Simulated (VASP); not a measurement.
# Cs2As3 (Fmmm) in VASP: further runs

Runs on Cs2As3. Level: r2SCAN. Tasks: single point.

Program: VASP 6.6.1. These are calculated values, not measurements. Logs are shortened: lines on timing, memory, paths and dates and some standing lists are left out, and cuts for length are marked.

### 1 The cell of the first run

It takes space group Fmmm (No. 69, orthorhombic). The conventional cell has a = 9.626 Å, b = 10.171 Å, c = 15.298 Å, α = 90.00°, β = 90.00°, γ = 90.00°. Cs (site symmetry 222) has 8 As at 3.77 to 3.86 Å and 8 Cs at 4.53 to 5.09 Å within 5.1 Å. Within 4.9 Å of Cs (site symmetry m2m) lie 10 As at 3.65 to 3.80 Å and 7 Cs at 4.32 to 4.87 Å. Within 2.9 Å of As (site symmetry m) lie 2 As at 2.18 to 2.19 Å. As (site symmetry mm2) has 2 As at 2.19 Å within 2.9 Å.

### 2 Single point, r2SCAN

Contents of POSCAR:

```
Cs2As3
1.0
   -5.0853870000      0.0000000000      4.8130650000
    5.0853870000      0.0000000000      4.8130650000
    0.0000000000      7.6489890000      4.8130650000
Cs As
4 6
Direct
    0.7500000000      0.2500000000      0.5000000000
    0.2500000000      0.7500000000      0.5000000000
    0.7122700000      0.2877300000      0.0000000000
    0.2877300000      0.7122700000      0.0000000000
    0.1246000000      0.1246000000      0.1424000000
    0.2670000000      0.2670000000      0.8576000000
    0.8754000000      0.8754000000      0.8576000000
    0.7330000000      0.7330000000      0.1424000000
    0.8565000000      0.8565000000      0.2870000000
    0.1435000000      0.1435000000      0.7130000000
```

Contents of INCAR.step1:

```
PREC = Accurate ; ENCUT = 520
ISMEAR = -1 ; SIGMA = 0.1
LREAL = F ; LASPH = T
NELM = 100 ; NBANDS = 44
GGA = PE ; ALGO = Normal
EDIFF = 1E-4 ; LWAVE = T
LCHARG = F
```

Contents of INCAR.step2:

```
PREC = Accurate ; ENCUT = 520
EDIFF = 1E-7 ; ISMEAR = -1
SIGMA = 0.1 ; LREAL = F
LASPH = T ; NELM = 100
ALGO = Normal ; ISIF = 2
LWAVE = F ; LCHARG = F
METAGGA = R2SCAN ; LMIXTAU = T
NBANDS = 44 ; ISTART = 1
```

Contents of KPOINTS:

```
regular mesh
0
Gamma
  3 3 3
```

Potentials or basis: VASP PAW PBE potentials, release 64 (Cs_sv, As).

Run with:

```console
$ cat potpaw_PBE.64/Cs_sv/POTCAR potpaw_PBE.64/As/POTCAR > POTCAR
$ cp INCAR.step1 INCAR
$ mpirun -np 1 vasp_std > vasp.out
$ cp INCAR.step2 INCAR
$ mpirun -np 1 vasp_std > vasp.out
```

OUTCAR:

```text
PREC = Accurate
   ENCUT = 520
   EDIFF = 1E-7
   ISMEAR = -1
   LREAL = F
   LASPH = T
   NELM = 100
   ISIF = 2
   METAGGA = R2SCAN
   ISTART = 1

 ion  position               nearest neighbor table
   1  0.750  0.250  0.500-
   2  0.250  0.750  0.500-
   3  0.712  0.288  0.000-
   4  0.288  0.712  0.000-
   5  0.125  0.125  0.142-   6 2.18   9 2.19
   6  0.267  0.267  0.858-   5 2.18  10 2.19
   7  0.875  0.875  0.858-   8 2.18  10 2.19
   8  0.733  0.733  0.142-   7 2.18   9 2.19
   9  0.856  0.856  0.287-   8 2.19   5 2.19
  10  0.144  0.144  0.713-   6 2.19   7 2.19

  LATTYP: Found a face centered orthorhombic cell.
 ALAT       =     9.6261300000
 B/A-ratio  =     1.0565797470
 C/A-ratio  =     1.5892137339

  Lattice vectors:

 A1 = (   5.0853870000,   7.6489890000,   0.0000000000)
 A2 = (   0.0000000000,   7.6489890000,   4.8130650000)
 A3 = (   5.0853870000,   0.0000000000,   4.8130650000)

Analysis of symmetry for initial positions (statically):
=====================================================================
 Subroutine PRICEL returns:
 Original cell was already a primitive cell.

 Routine SETGRP: Setting up the symmetry group for a
 face centered orthorhombic supercell.

 Subroutine GETGRP returns: Found  8 space group operations
 (whereof  8 operations were pure point group operations)
 out of a pool of  8 trial point group operations.

The static configuration has the point symmetry D_2h.

Analysis of symmetry for dynamics (positions and initial velocities):
=====================================================================
 Subroutine PRICEL returns:
 Original cell was already a primitive cell.

 Routine SETGRP: Setting up the symmetry group for a
 face centered orthorhombic supercell.

 Subroutine GETGRP returns: Found  8 space group operations
 (whereof  8 operations were pure point group operations)
 out of a pool of  8 trial point group operations.

The dynamic configuration has the point symmetry D_2h.

 Subroutine INISYM returns: Found  8 space group operations
 (whereof  8 operations are pure point group operations),
 and found     1 'primitive' translations

----------------------------------------------------------------------------------------

                                     Primitive cell

  volume of cell :     374.4379

  direct lattice vectors                    reciprocal lattice vectors
    -5.085387000  0.000000000  4.813065000    -0.098320934 -0.065368116  0.103883908
     5.085387000  0.000000000  4.813065000     0.098320934 -0.065368116  0.103883908
     0.000000000  7.648989000  4.813065000     0.000000000  0.130736232  0.000000000

  length of vectors
     7.001910856  7.001910856  9.037290933     0.157263673  0.157263673  0.130736232

  position of ions in fractional coordinates (direct lattice)
     0.750000000  0.250000000  0.500000000
     0.250000000  0.750000000  0.500000000
     0.712270000  0.287730000  0.000000000
     0.287730000  0.712270000  0.000000000
     0.124600000  0.124600000  0.142400000
     0.267000000  0.267000000  0.857600000
     0.875400000  0.875400000  0.857600000
     0.733000000  0.733000000  0.142400000
     0.856500000  0.856500000  0.287000000
     0.143500000  0.143500000  0.713000000

  ion indices of the primitive-cell ions
   primitive index   ion index
                 1           1
                 2           2
                 3           3
                 4           4
                 5           5
                 6           6
                 7           7
                 8           8
                 9           9
                10          10

----------------------------------------------------------------------------------------

 KPOINTS: regular mesh

Automatic generation of k-mesh.
 Grid dimensions read from file:
 generate k-points for:    3    3    3

 Generating k-lattice:

  Cartesian coordinates                     Fractional coordinates (reciprocal lattice)
    -0.032773645 -0.021789372  0.034627969     0.333333333  0.000000000  0.000000000
     0.032773645 -0.021789372  0.034627969     0.000000000  0.333333333  0.000000000
     0.000000000  0.043578744  0.000000000     0.000000000  0.000000000  0.333333333

  Length of vectors
     0.052421224  0.052421224  0.043578744

  Shift w.r.t. Gamma in fractional coordinates (k-lattice)
     0.000000000  0.000000000  0.000000000

 Subroutine IBZKPT returns following result:
 ===========================================

 Found      8 irreducible k-points:

 Following reciprocal coordinates:
            Coordinates               Weight
  0.000000  0.000000  0.000000      1.000000
  0.333333  0.000000  0.000000      8.000000
  0.333333  0.333333  0.000000      4.000000
 -0.333333  0.333333  0.000000      2.000000
  0.000000  0.000000  0.333333      2.000000
 -0.333333 -0.000000  0.333333      4.000000
  0.333333  0.333333  0.333333      2.000000
 -0.333333  0.333333  0.333333      4.000000
   k-points           NKPTS =      8   k-points in BZ     NKDIM =      8   number of bands    NBANDS=     44
   number of dos      NEDOS =    301   number of ions     NIONS =     10
   total plane-waves  NPLWV = 204120
   dimension x,y,z NGX =    54 NGY =   54 NGZ =   70
   dimension x,y,z NGXF=   108 NGYF=  108 NGZF=  140
   ions per type =               4   6
   NGX,Y,Z   is equivalent  to a cutoff of  12.82, 12.82, 12.88 a.u.
   NGXF,Y,Z  is equivalent  to a cutoff of  25.64, 25.64, 25.75 a.u.
 SYSTEM =  unknown system
   PREC   = accura    normal or accurate (medium, high low for compatibility)
   ISTART =      1    job   : 0-new  1-cont  2-samecut
   ICHARG =      0    charge: 1-file 2-atom 10-const
   ISPIN  =      1    spin polarized calculation?
   LNONCOLLINEAR =      F non collinear calculations
   LSORBIT =      F    spin-orbit coupling
   LASPH  =      T    aspherical Exc in radial PAW
   ENCUT  =  520.0 eV  38.22 Ry    6.18 a.u.  13.02 13.02 16.80*2*pi/ulx,y,z
   NELM   =    100;   NELMIN=  2; NELMDL=  0     # of ELM steps
   EDIFF  = 0.1E-06   stopping-criterion for ELM
   LREAL  =      F    real-space projection
   EDIFFG = 0.1E-05   stopping-criterion for IOM
   NSW    =      0    number of steps for IOM
   IBRION =     -1    ionic relax: 0-MD 1-quasi-New 2-CG
   NFREE  =      0    steps in history (QN), initial steepest desc. (CG)
   ISIF   =      2    stress and relaxation
   ISYM   =      2    0-nonsym 1-usesym 2-fastsym
   POTIM  = 0.5000    time-step for ionic-motion
   TEBEG  =    0.0;   TEEND  =   0.0 temperature during run
   PSTRESS=    0.0 pullay stress
   NELECT =      66.0000    total number of electrons
   NUPDOWN=      -1.0000    fix difference up-down
   EMIN   =  10.00;   EMAX   =-10.00  energy-range for DOS
   EFERMI =   0.00;   METHOD = LEGACY
   ISMEAR =    -1;   SIGMA  =   0.10  broadening in eV -4-tet -1-fermi 0-gaus
   EFERMI_NEDOS =   21; number of points for ismear=-14 and -15
   IALGO  =     38    algorithm
   IMIX   =      4    mixing-type and parameters
     AMIX     =   0.40;   BMIX     =  1.00
     AMIX_MAG =   1.60;   BMIX_MAG =  1.00
  volume/ion in A,a.u.               =      37.44       252.68
  Fermi-wavevector in a.u.,A,eV,Ry     =   0.917902  1.734583 11.463503  0.842544
  Thomas-Fermi vector in A             =   2.042923
   LORBIT       =      0    0 simple, 1 ext, 2 COOP (PROOUT), +10 PAW based schemes
   METAGGA = R2SCAN    functional components
   LHFCALC =     F    Hartree Fock is set to
   AEXX    =    0.0000 exact exchange contribution
   IVDW    =     0    specifies the selected vdW correction
   LEPSILON=     F    determine dielectric tensor
   LRPA    =     F    only Hartree local field effects (RPA)
 non-spin polarized calculation
  energy-cutoff  :      520.00
  volume of cell :      374.44
 maximum number of plane-waves:     10096
 NGX is ok and might be reduce to    54
   NGX = 27   NGY = 27   NGZ = 33

 number of electron      66.0000000 magnetization

 Free energy of the ion-electron system (eV)
  ---------------------------------------------------
  ext. energy  EPLUGINS =         0.00000000
  ---------------------------------------------------
  free energy    TOTEN  =      -192.41115844 eV

  energy without entropy =     -192.40987566  energy(sigma->0) =     -192.41051705

 E-fermi :   3.1325     XC(G=0):  -8.2812

 val. band max:        2.4554214249   @ k =   0.3333   0.3333   0.0000
 cond. band min:       3.8363301397   @ k =   0.3333   0.3333   0.0000
 fundamental gap:      1.3809087148
 Fermi energy:         3.1325012284

 k-point     1 :       0.0000    0.0000    0.0000
  band No.  band energies     occupation
      1     -20.8593      2.00000
      2     -20.8362      2.00000
      3     -20.6117      2.00000
      4     -20.5747      2.00000
      5     -12.4052      2.00000
      6     -11.0386      2.00000
[... 36 lines left out ...]
     43       6.9839      0.00000
     44       7.0281      0.00000

 k-point     2 :       0.3333    0.0000    0.0000
  band No.  band energies     occupation
      1     -20.8528      2.00000
      2     -20.8412      2.00000
      3     -20.6064      2.00000
      4     -20.5803      2.00000
      5     -12.4360      2.00000
      6     -11.0275      2.00000
[... 36 lines left out ...]
     43       6.5387      0.00000
     44       6.6918      0.00000

 k-point     3 :       0.3333    0.3333    0.0000
  band No.  band energies     occupation
      1     -20.8469      2.00000
      2     -20.8466      2.00000
      3     -20.6039      2.00000
      4     -20.5821      2.00000
      5     -12.4660      2.00000
      6     -11.0409      2.00000
[... 224 lines left out ...]
     43       6.2329      0.00000
     44       6.5159      0.00000

 k-point     8 :      -0.3333    0.3333    0.3333
  band No.  band energies     occupation
      1     -20.8512      2.00000
      2     -20.8414      2.00000
      3     -20.6027      2.00000
      4     -20.5843      2.00000
      5     -12.4561      2.00000
      6     -11.0426      2.00000
[... 36 lines left out ...]
     43       6.5711      0.00000
     44       6.5758      0.00000

------------------------ aborting loop because EDIFF is reached ----------------------------------------

  FORCE on cell =-STRESS in cart. coord.  units (eV):
  Direction    XX          YY          ZZ          XY          YZ          ZX
  --------------------------------------------------------------------------------------
  -------------------------------------------------------------------------------------
  Total        1.4515121     22.2841805     21.4624556      0.0000000      0.0000000      0.0000000
  in kB        6.2108562     95.3514899     91.8354216      0.0000000      0.0000000      0.0000000
  external PRESSURE =      64.4659226 kB  Pullay stress =       0.0000000 kB

 VOLUME and BASIS-vectors are now :
 -----------------------------------------------------------------------------
  energy-cutoff  :      520.00
  volume of cell :      374.44
      direct lattice vectors                 reciprocal lattice vectors
    -5.085387000  0.000000000  4.813065000    -0.098320934 -0.065368116  0.103883908
     5.085387000  0.000000000  4.813065000     0.098320934 -0.065368116  0.103883908
     0.000000000  7.648989000  4.813065000     0.000000000  0.130736232  0.000000000

 POSITION                                       TOTAL-FORCE (eV/Angst)
 -----------------------------------------------------------------------------------
     -2.54269      3.82449      7.21960        -0.000000     -0.000000     -0.000000
      2.54269      3.82449      7.21960         0.000000      0.000000     -0.000000
     -2.15895      0.00000      4.81306         0.045805      0.000000     -0.000000
      2.15895      0.00000      4.81306        -0.045805     -0.000000     -0.000000
      0.00000      1.08922      1.88480         0.000000      1.668672      2.746269
      0.00000      6.55977      6.69786         0.000000     -1.668672      2.746269
      0.00000      6.55977     12.55440         0.000000     -1.668672     -2.746269
      0.00000      1.08922      7.74133         0.000000      1.668672     -2.746269
      0.00000      2.19526      9.62613         0.000000      3.225460     -0.000000
      0.00000      5.45373      4.81307         0.000000     -3.225460     -0.000000
 -----------------------------------------------------------------------------------
    total drift:                               -0.000000      0.000000      0.000000

  FREE ENERGIE OF THE ION-ELECTRON SYSTEM (eV)
  ---------------------------------------------------
  free  energy   TOTEN  =      -192.4111584421 eV

  energy  without entropy=     -192.4098756589  energy(sigma->0) =     -192.41051705
```

Wall time 6 min (1 thread of Intel Xeon 6975P-C (Granite Rapids), shared host); peak memory 0.55 GiB.

Results:

| Property | Result |
| --- | --- |
| Free energy | -192.4112 eV |
| Pressure | 6.4 GPa |
| Largest force | 3.225 eV/Å |
| Band gap on the k mesh | 1.38 eV |

Forces on the atoms (eV/Å):
```
Cs   0.000  0.000  0.000
Cs   0.000  0.000  0.000
Cs   0.046  0.000  0.000
Cs  -0.046  0.000  0.000
As   0.000  1.669  2.746
As   0.000 -1.669  2.746
As   0.000 -1.669 -2.746
As   0.000  1.669 -2.746
As   0.000  3.225  0.000
As   0.000 -3.225  0.000
```

Stress tensor (GPa, compression positive):
```
0.62 0.00 0.00
0.00 9.54 0.00
0.00 0.00 9.18
```

Caveat: the stress differs along the axes, from 1 to 10 GPa; the PAW data sets were made with another functional, which shifts forces and pressure a little; spin-orbit coupling is left out, which moves the levels of the heavy elements. A k mesh can miss the band edges.

(Part 1 of 2 ends here.)
